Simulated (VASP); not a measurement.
# SnH2 (Fm-3m): band edges, masses and strain, part 3 of 3

Aim: the gap of SnH2, the masses at its band edges and their response to strain. The cell is generated by rule, not measured, and may not be a known phase.

VASP 6.6.1, plane waves and PAW; the level of theory is named at each step.

Still holding for the runs below: The k-mesh is coarse for a metal.

So far. Step 3 (Bands on a dense mesh): At -7.1 GPa the cell is away from the equilibrium volume of this level: left free, it would shrink. Step 5 (Orbitals for bands with HSE06, ENCUT 400): The run ends at a pressure of -5.58 GPa.

The structure was built from a prototype and need not be the compound's stable phase.

### 6. Bands with HSE06

This step: HSE06; plane waves and PAW (Sn_d, H); invented cell (VASP 6.6.1).

A quarter of screened exact exchange corrects much of the semilocal gap error; its cost forces a coarser mesh.

The input, INCAR:

```
SYSTEM = SnH2
PREC = Accurate
ENCUT = 400
EDIFF = 1E-06
NELM = 100
ISMEAR = 0
SIGMA = 0.02
LREAL = .FALSE.
ALGO = Normal
LHFCALC = .TRUE.
AEXX = 0.25
GGA = PE
HFSCREEN = 0.2
LASPH = .TRUE.
NBANDS = 14
PRECFOCK = Fast
LORBIT = 11
LWAVE = .FALSE.
LCHARG = .FALSE.
KPAR = 4
ISIF = 2
```

The input, POSCAR:

```
SnH2
1.0
    0.0000000000      2.8220900000      2.8220900000
    2.8220900000      0.0000000000      2.8220900000
    2.8220900000      2.8220900000      0.0000000000
Sn H
1 2
Direct
    0.0000000000      0.0000000000      0.0000000000
    0.2500000000      0.2500000000      0.2500000000
    0.7500000000      0.7500000000      0.7500000000
```

The input, KPOINTS:

```
Automatic mesh
0
Gamma
4 4 4
0 0 0
```

The input, KPOINTS_OPT:

```
Line mode
8
Line-mode
Reciprocal
  0.00000000   0.00000000   0.00000000 GAMMA
  0.50000000   0.00000000   0.50000000 X

  0.50000000   0.00000000   0.50000000 X
  0.50000000   0.25000000   0.75000000 W

  0.50000000   0.25000000   0.75000000 W
  0.37500000   0.37500000   0.75000000 K

  0.37500000   0.37500000   0.75000000 K
  0.00000000   0.00000000   0.00000000 GAMMA

  0.00000000   0.00000000   0.00000000 GAMMA
  0.50000000   0.50000000   0.50000000 L

  0.50000000   0.50000000   0.50000000 L
  0.62500000   0.25000000   0.62500000 U

  0.62500000   0.25000000   0.62500000 U
  0.50000000   0.25000000   0.75000000 W

  0.50000000   0.25000000   0.75000000 W
  0.50000000   0.50000000   0.50000000 L

  0.50000000   0.50000000   0.50000000 L
  0.37500000   0.37500000   0.75000000 K

  0.62500000   0.25000000   0.62500000 U
  0.50000000   0.00000000   0.50000000 X
```

Potentials, in the order of the species: Sn_d and H (PBE family, release 64).

The WAVECAR or CHGCAR of an earlier step is read.

Started as:

```console
mpirun -np 4 vasp_std
```

Output:

```text
[banner, memory and clock lines left out]
running    4 mpi-ranks, on    1 nodes
[...]
LDA part: xc-table for (Slater+PW92), standard interpolation
 found WAVECAR, reading the header
 POSCAR, INCAR and KPOINTS ok, starting setup
[...]
reading WAVECAR
 the WAVECAR file was read successfully
 initial charge from wavefunction
 entering main loop
       N       E                     dE             d eps       ncg     rms          rms(c)
DAV:   1    -0.104506517232E+02   -0.10451E+02   -0.29492E-01   248   0.584E+00    0.390E-01
DAV:   2    -0.104540386474E+02   -0.33869E-02   -0.11621E-02   252   0.923E-01    0.340E-01
DAV:   3    -0.104538905092E+02    0.14814E-03   -0.71842E-04   278   0.299E-01    0.221E-01
DAV:   4    -0.104538517306E+02    0.38779E-04   -0.11900E-04   256   0.126E-01    0.138E-01
DAV:   5    -0.104538537529E+02   -0.20222E-05   -0.33527E-05   238   0.571E-02    0.846E-02
DAV:   6    -0.104538572653E+02   -0.35125E-05   -0.55423E-06   288   0.256E-02    0.509E-02
DAV:   7    -0.104538588870E+02   -0.16217E-05   -0.16672E-06   188   0.131E-02    0.309E-02
DAV:   8    -0.104538598252E+02   -0.93821E-06   -0.29237E-07   112   0.626E-03
   1 F= -.10453860E+02 E0= -.10453189E+02  d E =-.134066E-02
 Start KPOINTS_OPT (optional k-point list driver)
k-point batch [1-8\80]
       N       E                     dE             ncg
DAV:   1    -0.665823551815E+03   -0.29843E+04      224
DAV:   2    -0.153474467434E+04   -0.86892E+03      224
DAV:   3    -0.160187465480E+04   -0.67130E+02      278
DAV:   4    -0.160389808472E+04   -0.20234E+01      284
DAV:   5    -0.160396555450E+04   -0.67470E-01      340
DAV:   6    -0.160396823914E+04   -0.26846E-02      328
DAV:   7    -0.160396826416E+04   -0.25018E-04      322
DAV:   8    -0.160396826438E+04   -0.22777E-06      202
k-point batch [9-16\80]
|                     _     ____    _    _    _____     _                     |
|                    | |   |  _ \  | |  | |  / ____|   | |                    |
|                    | |   | |_) | | |  | | | |  __    | |                    |
|                    |_|   |  _ <  | |  | | | | |_ |   |_|                    |
|                     _    | |_) | | |__| | | |__| |    _                     |
|                    (_)   |____/   \____/   \_____|   (_)                    |
|                                                                             |
|                                                                             |
|     internal error in CHECK_GEN_LAYOUT: G-vectors changed at ik:10 old:     |
|     792 new: 791                                                            |
|                                                                             |
|     If you are not a developer, you should not encounter this problem.      |
|     Please submit a bug report.                                             |
|                                                                             |

|                     _     ____    _    _    _____     _                     |
|                    | |   |  _ \  | |  | |  / ____|   | |                    |
|                    | |   | |_) | | |  | | | |  __    | |                    |
|                    |_|   |  _ <  | |  | | | | |_ |   |_|                    |
|                     _    | |_) | | |__| | | |__| |    _                     |
|                    (_)   |____/   \____/   \_____|   (_)                    |
|                                                                             |
|                                                                             |
|     internal error in CHECK_GEN_LAYOUT: G-vectors changed at ik:10 old:     |
|     792 new: 791                                                            |
|                                                                             |
|     If you are not a developer, you should not encounter this problem.      |
|     Please submit a bug report.                                             |
|                                                                             |

|                     _     ____    _    _    _____     _                     |
|                    | |   |  _ \  | |  | |  / ____|   | |                    |
|                    | |   | |_) | | |  | | | |  __    | |                    |
|                    |_|   |  _ <  | |  | | | | |_ |   |_|                    |
|                     _    | |_) | | |__| | | |__| |    _                     |
|                    (_)   |____/   \____/   \_____|   (_)                    |
|                                                                             |
|                                                                             |
|     internal error in CHECK_GEN_LAYOUT: G-vectors changed at ik:10 old:     |
|     792 new: 791                                                            |
|                                                                             |
|     If you are not a developer, you should not encounter this problem.      |
|     Please submit a bug report.                                             |
|                                                                             |

|                     _     ____    _    _    _____     _                     |
|                    | |   |  _ \  | |  | |  / ____|   | |                    |
|                    | |   | |_) | | |  | | | |  __    | |                    |
|                    |_|   |  _ <  | |  | | | | |_ |   |_|                    |
|                     _    | |_) | | |__| | | |__| |    _                     |
|                    (_)   |____/   \____/   \_____|   (_)                    |
|                                                                             |
|                                                                             |
|     internal error in CHECK_GEN_LAYOUT: G-vectors changed at ik:10 old:     |
|     792 new: 791                                                            |
|                                                                             |
|     If you are not a developer, you should not encounter this problem.      |
|     Please submit a bug report.                                             |
|                                                                             |

1
1
1
1
```

The job ended after 18 s (4 MPI ranks of Intel Xeon 6975P-C (Granite Rapids), shared host).

The run ended with an error.

VASP's message: “internal error in CHECK_GEN_LAYOUT: G-vectors changed at ik:10 old: 792 new: 791”. No number of this run is used.

### 7. Orbitals for bands with HSE06, ENCUT 407

Against the failed run before it, this one has the cutoff, the threshold and the exact exchange changed.

This step: PBE; plane waves and PAW (Sn_d, H); invented cell (VASP 6.6.1).

The input, INCAR:

```
SYSTEM = SnH2
PREC = Accurate
ENCUT = 407
EDIFF = 1E-05
NELM = 100
ISMEAR = 0
SIGMA = 0.02
LREAL = .FALSE.
ALGO = Normal
GGA = PE
NBANDS = 14
LORBIT = 11
LWAVE = .TRUE.
LCHARG = .FALSE.
KPAR = 4
```

POSCAR is that of step 6.

KPOINTS is that of step 6.

Started as:

```console
mpirun -np 4 vasp_std
```

Output:

```text
[... set-up lines as in an earlier step ...]
 entering main loop
       N       E                     dE             d eps       ncg     rms          rms(c)
DAV:   1     0.835464597408E+02    0.83546E+02   -0.68348E+03   224   0.123E+03
DAV:   2    -0.258635774062E+01   -0.86133E+02   -0.83209E+02   236   0.317E+02
DAV:   3    -0.927368333006E+01   -0.66873E+01   -0.66525E+01   290   0.800E+01
DAV:   4    -0.942571711723E+01   -0.15203E+00   -0.15202E+00   250   0.128E+01
[...]
DAV:  10    -0.898507189168E+01   -0.86703E-04   -0.22362E-04   254   0.143E-01    0.253E-02
DAV:  11    -0.898508586529E+01   -0.13974E-04   -0.43571E-05   262   0.717E-02    0.132E-02
DAV:  12    -0.898508253847E+01    0.33268E-05   -0.52263E-06   172   0.294E-02
   1 F= -.89850825E+01 E0= -.89844122E+01  d E =-.134066E-02
 writing wavefunctions
```

Elapsed: 1.6 s, on 4 MPI ranks; peak memory 0.55 GiB; 4.3 s of CPU time.

From OUTCAR (step 7):

```text
  Total       -1.5546617     -1.5546617     -1.5546617      0.0000000     -0.0000000     -0.0000000
  in kB      -55.4120087    -55.4120087    -55.4120087      0.0000000     -0.0000000     -0.0000000
  external PRESSURE =     -55.4120087 kB  Pullay stress =       0.0000000 kB

  FREE ENERGIE OF THE ION-ELECTRON SYSTEM (eV)
  ---------------------------------------------------
  free  energy   TOTEN  =        -8.9850825385 eV

  energy  without entropy=       -8.9837418808  energy(sigma->0) =       -8.98441221

[... 2 parts as in an earlier step ...]

[... 2 further parts left out ...]
[key lines of the parts left out:]
E-fermi :   4.6010
```

Numbers from this step:

```
free energy (TOTEN)     : -8.985 eV
energy at zero smearing : -8.984 eV
pressure                : -5.541 GPa
```

The run ends at a pressure of -5.54 GPa.

### 8. Bands with HSE06 (run 2)

This step: HSE06; plane waves and PAW (Sn_d, H); invented cell (VASP 6.6.1).

The input, INCAR:

```
SYSTEM = SnH2
PREC = Accurate
ENCUT = 407
EDIFF = 1E-06
NELM = 100
ISMEAR = 0
SIGMA = 0.02
LREAL = .FALSE.
ALGO = Normal
LHFCALC = .TRUE.
AEXX = 0.25
GGA = PE
HFSCREEN = 0.2
LASPH = .TRUE.
NBANDS = 14
PRECFOCK = Fast
LORBIT = 11
LWAVE = .FALSE.
LCHARG = .FALSE.
KPAR = 4
ISIF = 2
```

POSCAR is that of step 7.

KPOINTS is that of step 7.

KPOINTS_OPT is that of step 6.

The WAVECAR or CHGCAR of an earlier step is read.

Started as:

```console
mpirun -np 4 vasp_std
```

Output:

```text
[... set-up lines as in an earlier step ...]
 entering main loop
       N       E                     dE             d eps       ncg     rms          rms(c)
DAV:   1    -0.104511779091E+02   -0.10451E+02   -0.29502E-01   248   0.584E+00    0.390E-01
DAV:   2    -0.104545604102E+02   -0.33825E-02   -0.11633E-02   252   0.924E-01    0.340E-01
DAV:   3    -0.104544110618E+02    0.14935E-03   -0.72103E-04   278   0.300E-01    0.221E-01
DAV:   4    -0.104543737842E+02    0.37278E-04   -0.11953E-04   262   0.126E-01    0.138E-01
DAV:   5    -0.104543770596E+02   -0.32754E-05   -0.33393E-05   250   0.570E-02    0.846E-02
DAV:   6    -0.104543814704E+02   -0.44108E-05   -0.55881E-06   282   0.257E-02    0.510E-02
DAV:   7    -0.104543836291E+02   -0.21587E-05   -0.16481E-06   194   0.131E-02    0.309E-02
DAV:   8    -0.104543848808E+02   -0.12517E-05   -0.29294E-07   112   0.627E-03    0.187E-02
DAV:   9    -0.104543855011E+02   -0.62031E-06   -0.22108E-07   112   0.481E-03
   1 F= -.10454386E+02 E0= -.10453715E+02  d E =-.134066E-02
 Start KPOINTS_OPT (optional k-point list driver)
k-point batch [1-8\80]
       N       E                     dE             ncg
DAV:   1    -0.672018566657E+03   -0.25768E+04      230
DAV:   2    -0.153565376732E+04   -0.86364E+03      224
DAV:   3    -0.160198726648E+04   -0.66333E+02      290
DAV:   4    -0.160400572559E+04   -0.20185E+01      284
DAV:   5    -0.160407789665E+04   -0.72171E-01      356
DAV:   6    -0.160407949964E+04   -0.16030E-02      312
DAV:   7    -0.160407951922E+04   -0.19579E-04      338
DAV:   8    -0.160407951940E+04   -0.18249E-06      220
[...]
k-point batch [73-80\80]
       N       E                     dE             ncg
DAV:   1    -0.769295834482E+03   -0.49443E+04      236
DAV:   2    -0.159290888593E+04   -0.82361E+03      248
DAV:   3    -0.165854265089E+04   -0.65634E+02      260
DAV:   4    -0.166036912710E+04   -0.18265E+01      278
DAV:   5    -0.166043214758E+04   -0.63020E-01      338
DAV:   6    -0.166043467589E+04   -0.25283E-02      360
DAV:   7    -0.166043470010E+04   -0.24215E-04      344
DAV:   8    -0.166043470033E+04   -0.22420E-06      256
```

It took 78 s on 4 MPI ranks; peak memory 0.99 GiB; 5.1 min of CPU time.

Parts of OUTCAR (step 8):

```text
  Total       -1.8306778     -1.8306778     -1.8306778     -0.0000000     -0.0000000     -0.0000000
  in kB      -65.2499090    -65.2499090    -65.2499090     -0.0000000     -0.0000000     -0.0000000
  external PRESSURE =     -65.2499090 kB  Pullay stress =       0.0000000 kB

 POSITION                                       TOTAL-FORCE (eV/Angst)
 -----------------------------------------------------------------------------------
      0.00000      0.00000      0.00000         0.000000     -0.000000     -0.000000
      1.41105      1.41105      1.41105        -0.000000      0.000000      0.000000
      4.23314      4.23314      4.23314        -0.000000      0.000000     -0.000000
 -----------------------------------------------------------------------------------
    total drift:                               -0.000000     -0.000000     -0.000001

  FREE ENERGIE OF THE ION-ELECTRON SYSTEM (eV)
  ---------------------------------------------------
  free  energy   TOTEN  =       -10.4543855011 eV

  energy  without entropy=      -10.4530448435  energy(sigma->0) =      -10.45371517

[... 1 part as in an earlier step ...]

[... 2 further parts left out ...]
[key lines of the parts left out:]
E-fermi :   4.5845
```

The k-mesh is coarse for exact exchange; levels may shift by about 0.1 eV on a finer one.

This step gave:

| Property | Result |
| --- | --- |
| SCF cycles | 9 |
| free energy (TOTEN) | -10.45 eV |
| energy at zero smearing | -10.45 eV |
| Fermi energy | 4.585 eV |
| pressure | -6.525 GPa |

### 9. What came out

| Item | Value |
| --- | --- |
| gap, PBEsol | none |
| gap with spin-orbit coupling | none |
| gap, HSE06 without spin-orbit coupling | none |

In words: At this level the bands overlap or touch. Masses were not obtained, since there is no gap at this level. The strain response was not obtained, since there is no gap at this level.

[Lines on the potential files, build, host, timing and source positions are cut from VASP's logs without a mark.]

[Logs are printed without paths, hosts, clocks, repeated set-up lines and the standing remarks that a program may print on its own settings, such as how far it seeks lower states.]

[Hosts, paths, dates, database ids (printed as entryN), source tags and the programs' standing remarks are cut or masked in the printed files.]

[In band tables of VASP the shares of atoms and orbitals are scaled to a sum of 1 inside the atoms' spheres.]
